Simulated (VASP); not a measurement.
**TiTe (relaxed from the zinc blende structure, space group F-43m): computed properties**

These are PBEsol GGA, VASP's PBE PAW potentials (set 64) (plane waves; VASP) values and carry that method's errors.

For TiTe, the space group is F-43m (216), the cell comes out as a = 6.155 Å, b = 6.155 Å, c = 6.155 Å, α = 90.00°, β = 90.00°, γ = 90.00° and the volume per atom comes out as 29.15 Å³/atom. The band gap (over mesh and band path) is none (metal, semimetal or under 0.01 eV) and the density is 5.00 g/cm³.

```
TiTe
1.0
    0.00000     3.07762     3.07762
    3.07762     0.00000     3.07762
    3.07762     3.07762     0.00000
Ti Te
1 1
Direct
  0.00000   0.00000   0.00000
  0.25000   0.25000   0.25000
```

Unless said otherwise, spin-orbit coupling is left out, though it shifts the bands of the heavy elements here.

The structure was generated: TiTe was put into the zinc blende type (F-43m), which need not be its known phase. It was relaxed first, which changed the volume by -28 %. Symmetry was kept, so distortions that lower it aren't found. No magnetic moments were set, though titanium's d electrons may well order magnetically in this structure, which would change the bands and the lattice constant.
